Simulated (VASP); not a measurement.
# TaO3 (Pm-3m) in VASP: a series of runs, part 2 of 2

VASP 6.6.1.

### Step 3. Single point, PBEsol

This run uses another cell than the first one, of 13.44 Å³/atom.

Contents of INCAR:

```
  PREC = Accurate
  ENCUT = 600
  EDIFF = 1E-6
  ISMEAR = -1
  SIGMA = 0.05
  LREAL = F
  LASPH = T
  NELM = 120
  ALGO = Normal
  ISIF = 2
  LWAVE = F
  LCHARG = F
  GGA = PS
  NBANDS = 22
  GGA_COMPAT = F
```

Contents of KPOINTS:

```
regular mesh
0
Gamma
  4 4 4
```

Contents of POSCAR:

```
TaO3
1.0
    3.7741400030      0.0000000000      0.0000000000
    0.0000000000      3.7741400030      0.0000000000
    0.0000000000      0.0000000000      3.7741400030
Ta O
1 3
Direct
    0.0000000000      0.0000000000      0.0000000000
    0.5000000000      0.0000000000      0.0000000000
    0.0000000000      0.0000000000      0.5000000000
    0.0000000000      0.5000000000      0.0000000000
```

Potentials or basis: VASP PAW PBE potentials, release 64 (Ta_pv, O).

Command:

```bash
$ cat potpaw_PBE.64/Ta_pv/POTCAR potpaw_PBE.64/O/POTCAR > POTCAR
$ mpirun -np 1 vasp_std > vasp.out
```

OUTCAR:

```text
PREC = Accurate
   ENCUT = 600
   EDIFF = 1E-6
   ISMEAR = -1
   LREAL = F
   LASPH = T
   NELM = 120
   ISIF = 2
   GGA = PS

 ion  position               nearest neighbor table
   1  0.000  0.000  0.000-   2 1.89   3 1.89   4 1.89   3 1.89   4 1.89   2 1.89
   2  0.500  0.000  0.000-   1 1.89   1 1.89
   3  0.000  0.000  0.500-   1 1.89   1 1.89
   4  0.000  0.500  0.000-   1 1.89   1 1.89

  LATTYP: Found a simple cubic cell.
 ALAT       =     3.7741400030

  Lattice vectors:

 A1 = (   3.7741400030,   0.0000000000,   0.0000000000)
 A2 = (   0.0000000000,   3.7741400030,   0.0000000000)
 A3 = (   0.0000000000,   0.0000000000,   3.7741400030)

Analysis of symmetry for initial positions (statically):
=====================================================================
 Subroutine PRICEL returns:
 Original cell was already a primitive cell.

 Routine SETGRP: Setting up the symmetry group for a
 simple cubic supercell.

 Subroutine GETGRP returns: Found 48 space group operations
 (whereof 48 operations were pure point group operations)
 out of a pool of 48 trial point group operations.

The static configuration has the point symmetry O_h .

Analysis of symmetry for dynamics (positions and initial velocities):
=====================================================================
 Subroutine PRICEL returns:
 Original cell was already a primitive cell.

 Routine SETGRP: Setting up the symmetry group for a
 simple cubic supercell.

 Subroutine GETGRP returns: Found 48 space group operations
 (whereof 48 operations were pure point group operations)
 out of a pool of 48 trial point group operations.

[... 99 lines left out ...]
   PSTRESS=    0.0 pullay stress
   NELECT =      29.0000    total number of electrons
   NUPDOWN=      -1.0000    fix difference up-down
   EMIN   =  10.00;   EMAX   =-10.00  energy-range for DOS
   EFERMI =   0.00;   METHOD = LEGACY
   ISMEAR =    -1;   SIGMA  =   0.05  broadening in eV -4-tet -1-fermi 0-gaus
   EFERMI_NEDOS =   21; number of points for ismear=-14 and -15
   IALGO  =     38    algorithm
   IMIX   =      4    mixing-type and parameters
     AMIX     =   0.40;   BMIX     =  1.00
     AMIX_MAG =   1.60;   BMIX_MAG =  1.00
  volume/ion in A,a.u.               =      13.44        90.70
  Fermi-wavevector in a.u.,A,eV,Ry     =   1.332671  2.518382 24.164096  1.776011
  Thomas-Fermi vector in A             =   2.461588
   LORBIT       =      0    0 simple, 1 ext, 2 COOP (PROOUT), +10 PAW based schemes
   GGA     = PS    functional components
   LHFCALC =     F    Hartree Fock is set to
   AEXX    =    0.0000 exact exchange contribution
   IVDW    =     0    specifies the selected vdW correction
   LEPSILON=     F    determine dielectric tensor
   LRPA    =     F    only Hartree local field effects (RPA)
 non-spin polarized calculation
  energy-cutoff  :      600.00
  volume of cell :       53.76
 maximum number of plane-waves:      1856
   NGX = 15   NGY = 15   NGZ = 15

 number of electron      29.0000008 magnetization

 Free energy of the ion-electron system (eV)
  ---------------------------------------------------
  ext. energy  EPLUGINS =         0.00000000
  ---------------------------------------------------
  free energy    TOTEN  =       -36.47899628 eV

  energy without entropy =      -36.43507145  energy(sigma->0) =      -36.45703387

 E-fermi :  -0.2873     XC(G=0):  -9.9476

 val. band max:       -0.3118831875   @ k =   0.5000   0.2500   0.0000
 cond. band min:      -0.2035988408   @ k =   0.5000   0.2500   0.2500
 fundamental gap:      0.1082843467
 Fermi energy:        -0.2873106415

 k-point     1 :       0.0000    0.0000    0.0000
  band No.  band energies     occupation
      1     -33.1352      2.00000
      2     -33.1352      2.00000
      3     -33.1352      2.00000
      4     -17.9329      2.00000
      5     -17.1737      2.00000
      6     -17.1737      2.00000
[... 239 lines left out ...]
     21      14.8690      0.00000
     22      14.8690      0.00000

------------------------ aborting loop because EDIFF is reached ----------------------------------------

  FORCE on cell =-STRESS in cart. coord.  units (eV):
  Direction    XX          YY          ZZ          XY          YZ          ZX
  --------------------------------------------------------------------------------------
  -------------------------------------------------------------------------------------
  Total       10.3943350     10.3943350     10.3943350      0.0000000     -0.0000000      0.0000000
  in kB      309.7799273    309.7799273    309.7799273      0.0000000     -0.0000000      0.0000000
  external PRESSURE =     309.7799273 kB  Pullay stress =       0.0000000 kB

 VOLUME and BASIS-vectors are now :
 -----------------------------------------------------------------------------
  energy-cutoff  :      600.00
  volume of cell :       53.76
      direct lattice vectors                 reciprocal lattice vectors
     3.774140003  0.000000000  0.000000000     0.264961024  0.000000000  0.000000000
     0.000000000  3.774140003  0.000000000     0.000000000  0.264961024  0.000000000
     0.000000000  0.000000000  3.774140003     0.000000000  0.000000000  0.264961024

 POSITION                                       TOTAL-FORCE (eV/Angst)
 -----------------------------------------------------------------------------------
      0.00000      0.00000      0.00000         0.000000      0.000000      0.000000
      1.88707      0.00000      0.00000         0.000000      0.000000      0.000000
      0.00000      0.00000      1.88707         0.000000      0.000000      0.000000
      0.00000      1.88707      0.00000         0.000000      0.000000      0.000000
 -----------------------------------------------------------------------------------
    total drift:                                0.000000      0.000000      0.000000

  FREE ENERGIE OF THE ION-ELECTRON SYSTEM (eV)
  ---------------------------------------------------
  free  energy   TOTEN  =       -36.4789962821 eV

  energy  without entropy=      -36.4350714549  energy(sigma->0) =      -36.45703387
```

OSZICAR:

```text
N       E                     dE             d eps       ncg     rms          rms(c)
DAV:   1     0.240395257209E+03    0.24040E+03   -0.17381E+04   440   0.143E+03
DAV:   2    -0.281343242175E+02   -0.26853E+03   -0.25698E+03   556   0.373E+02
DAV:   3    -0.415279415315E+02   -0.13394E+02   -0.13220E+02   542   0.828E+01
DAV:   4    -0.416594270037E+02   -0.13149E+00   -0.13144E+00   514   0.919E+00
DAV:   5    -0.416608711504E+02   -0.14441E-02   -0.14441E-02   538   0.945E-01    0.448E+01
DAV:   6    -0.365797359388E+02    0.50811E+01   -0.18832E+01   502   0.354E+01    0.180E+01
DAV:   7    -0.365118377053E+02    0.67898E-01   -0.75211E-01   500   0.615E+00    0.108E+01
DAV:   8    -0.364825668245E+02    0.29271E-01   -0.81139E-02   464   0.282E+00    0.225E+00
DAV:   9    -0.364778386480E+02    0.47282E-02   -0.10209E-02   512   0.832E-01    0.111E-01
DAV:  10    -0.364788928555E+02   -0.10542E-02   -0.17430E-03   452   0.323E-01    0.373E-02
DAV:  11    -0.364789336082E+02   -0.40753E-04   -0.68164E-05   464   0.739E-02    0.156E-02
DAV:  12    -0.364789944738E+02   -0.60866E-04   -0.53299E-05   452   0.489E-02    0.625E-03
DAV:  13    -0.364789963135E+02   -0.18398E-05   -0.51444E-06   470   0.166E-02    0.115E-02
DAV:  14    -0.364789962821E+02    0.31453E-07   -0.74204E-07   336   0.861E-03
   1 F= -.36478996E+02 E0= -.36457034E+02  d E =-.439248E-01
```

stdout:

```text
POSCAR found type information on POSCAR TaO
 POSCAR found :  2 types and       4 ions
 scaLAPACK will be used
 -----------------------------------------------------------------------------
|                                                                             |
|                                                                             |
|     You enforced a specific xc type in the INCAR file but a different       |
|     I HOPE YOU KNOW WHAT YOU ARE DOING!                                     |
|                                                                             |
 -----------------------------------------------------------------------------

 LDA part: xc-table for (Slater+PW92), standard interpolation
 POSCAR, INCAR and KPOINTS ok, starting setup
 FFT: planning ... GRIDC
 FFT: planning ... GRID_SOFT
 FFT: planning ... GRID
 WAVECAR not read
 entering main loop
```

Wall time 9.1 s (1 thread of Intel Xeon 8481C, shared host); peak memory 0.17 GiB.

Results:

| Quantity | Value |
| --- | --- |
| Free energy | -36.4790 eV |
| Pressure | 31.0 GPa |
| Band gap on the k mesh | zero (an odd number of electrons rules out a gap without spin polarisation) |

Caveat: the k points lie up to 0.42 Å⁻¹ apart, too coarse for converged energies and pressures of a metal; the PAW data sets were made with another functional, which shifts forces and pressure a little; spin-orbit coupling is left out, which moves the levels of the heavy elements; an odd number of electrons without spin polarisation forces a metal; a magnetic or distorted state may lie lower.

### Step 4. Single point, PBEsol

This run uses another cell than the first one, of 14.44 Å³/atom.

Contents of INCAR:

```
SYSTEM = TaO3
ALGO = Normal
EDIFF = 1E-6
ENCUT = 600
GGA = PS
GGA_COMPAT = .False.
ISIF = 2
ISMEAR = -1
LASPH = .True.
LCHARG = .False.
LREAL = .False.
LWAVE = .False.
NBANDS = 22
NELM = 120
PREC = Accurate
SIGMA = 0.05
```

Contents of KPOINTS:

```
k-points
0
Gamma
  4 4 4
  0 0 0
```

Contents of POSCAR:

```
TaO3
1.0
    3.8655704378      0.0000000000      0.0000000000
    0.0000000000      3.8655704378      0.0000000000
    0.0000000000      0.0000000000      3.8655704378
Ta O
1 3
Direct
    0.0000000000      0.0000000000      0.0000000000
    0.5000000000      0.0000000000      0.0000000000
    0.0000000000      0.0000000000      0.5000000000
    0.0000000000      0.5000000000      0.0000000000
```

Potentials or basis: VASP PAW PBE potentials, release 64 (Ta_pv, O).

Command:

```bash
$ cat potpaw_PBE.64/Ta_pv/POTCAR potpaw_PBE.64/O/POTCAR > POTCAR
$ mpirun -np 1 vasp_std > vasp.out
```

OUTCAR:

```text
SYSTEM = TaO3
   EDIFF = 1E-6
   ENCUT = 600
   GGA = PS
   ISIF = 2
   ISMEAR = -1
   LASPH = .True.
   LREAL = .False.
   NELM = 120
   PREC = Accurate

 ion  position               nearest neighbor table
   1  0.000  0.000  0.000-   2 1.93   3 1.93   4 1.93   3 1.93   4 1.93   2 1.93
   2  0.500  0.000  0.000-   1 1.93   1 1.93
   3  0.000  0.000  0.500-   1 1.93   1 1.93
   4  0.000  0.500  0.000-   1 1.93   1 1.93

  LATTYP: Found a simple cubic cell.
 ALAT       =     3.8655704378

  Lattice vectors:
[... 428 lines left out ...]
  Direction    XX          YY          ZZ          XY          YZ          ZX
  --------------------------------------------------------------------------------------
  -------------------------------------------------------------------------------------
  Total        3.8196237      3.8196237      3.8196237      0.0000000     -0.0000000      0.0000000
  in kB      105.9474196    105.9474196    105.9474196      0.0000000     -0.0000000      0.0000000
  external PRESSURE =     105.9474196 kB  Pullay stress =       0.0000000 kB

 VOLUME and BASIS-vectors are now :
 -----------------------------------------------------------------------------
  energy-cutoff  :      600.00
  volume of cell :       57.76
      direct lattice vectors                 reciprocal lattice vectors
     3.865570438  0.000000000  0.000000000     0.258694031  0.000000000  0.000000000
     0.000000000  3.865570438  0.000000000     0.000000000  0.258694031  0.000000000
     0.000000000  0.000000000  3.865570438     0.000000000  0.000000000  0.258694031

 POSITION                                       TOTAL-FORCE (eV/Angst)
 -----------------------------------------------------------------------------------
      0.00000      0.00000      0.00000         0.000000      0.000000      0.000000
      1.93279      0.00000      0.00000         0.000000      0.000000      0.000000
      0.00000      0.00000      1.93279         0.000000      0.000000      0.000000
      0.00000      1.93279      0.00000         0.000000      0.000000      0.000000
 -----------------------------------------------------------------------------------
    total drift:                                0.000000      0.000000     -0.000000

  FREE ENERGIE OF THE ION-ELECTRON SYSTEM (eV)
  ---------------------------------------------------
  free  energy   TOTEN  =       -36.9920242826 eV

  energy  without entropy=      -36.9483275496  energy(sigma->0) =      -36.97017592
```

OSZICAR:

```text
N       E                     dE             d eps       ncg     rms          rms(c)
DAV:   1     0.237709875736E+03    0.23771E+03   -0.17106E+04   440   0.140E+03
DAV:   2    -0.299822263492E+02   -0.26769E+03   -0.25930E+03   590   0.376E+02
DAV:   3    -0.422196247362E+02   -0.12237E+02   -0.12020E+02   524   0.777E+01
DAV:   4    -0.423397701793E+02   -0.12015E+00   -0.12011E+00   482   0.878E+00
DAV:   5    -0.423413282252E+02   -0.15580E-02   -0.15580E-02   574   0.992E-01    0.386E+01
DAV:   6    -0.371392051341E+02    0.52021E+01   -0.19804E+01   490   0.353E+01    0.149E+01
DAV:   7    -0.370319143089E+02    0.10729E+00   -0.64457E-01   500   0.652E+00    0.975E+00
DAV:   8    -0.369980764061E+02    0.33838E-01   -0.13639E-01   488   0.360E+00    0.229E+00
DAV:   9    -0.369913616763E+02    0.67147E-02   -0.11689E-02   494   0.101E+00    0.154E-01
DAV:  10    -0.369918853376E+02   -0.52366E-03   -0.44196E-03   446   0.505E-01    0.407E-02
DAV:  11    -0.369919125710E+02   -0.27233E-04   -0.18191E-04   524   0.118E-01    0.233E-02
DAV:  12    -0.369920238084E+02   -0.11124E-03   -0.88041E-05   440   0.569E-02    0.661E-03
DAV:  13    -0.369920242826E+02   -0.47417E-06   -0.26161E-06   454   0.113E-02
   1 F= -.36992024E+02 E0= -.36970176E+02  d E =-.436967E-01
```

stdout:

```text
POSCAR found type information on POSCAR TaO
 POSCAR found :  2 types and       4 ions
 scaLAPACK will be used
 -----------------------------------------------------------------------------
|                                                                             |
|                                                                             |
|     You enforced a specific xc type in the INCAR file but a different       |
|     I HOPE YOU KNOW WHAT YOU ARE DOING!                                     |
|                                                                             |
 -----------------------------------------------------------------------------

 LDA part: xc-table for (Slater+PW92), standard interpolation
 POSCAR, INCAR and KPOINTS ok, starting setup
 FFT: planning ... GRIDC
 FFT: planning ... GRID_SOFT
 FFT: planning ... GRID
 WAVECAR not read
 entering main loop
```

It took 10 s on 1 thread of Intel Xeon 8481C, shared host; peak memory 0.18 GiB.

What came out:

```
Free energy            : -36.9920 eV
Pressure               : 10.6 GPa
Band gap on the k mesh : zero (an odd number of electrons rules out a gap without spin polarisation)
```

Caveat: the k points lie up to 0.41 Å⁻¹ apart, too coarse for converged energies and pressures of a metal; the PAW data sets were made with another functional, which shifts forces and pressure a little; spin-orbit coupling is left out, which moves the levels of the heavy elements; an odd number of electrons without spin polarisation forces a metal; a magnetic or distorted state may lie lower.

### Step 5. Summary

```tsv
cell	gap on the mesh (eV)	pressure (GPa)
a = 3.816 Å, 4 atoms	none	20.8
a = 3.774 Å, 4 atoms	none	31.0
a = 3.866 Å, 4 atoms	none	10.6
```

Alike in all rows: task single point; level PBEsol; potentials or basis VASP PAW PBE potentials, release 64 (Ta_pv, O); no spin polarisation; k mesh 4 × 4 × 4; cutoff (eV) 600; smearing fermi-dirac 0.05 eV.

Caveats: all runs use coarse meshes; the PAW data sets were made with another functional, which shifts forces and pressure a little; spin-orbit coupling is left out, which moves the levels of the heavy elements; an odd number of electrons without spin polarisation forces a metal; a magnetic or distorted state may lie lower.

Total energies depend on the potentials used, so only differences within one code and one set of settings carry meaning.

The gap in the log of VASP goes by the Fermi energy; the results here count the filled bands.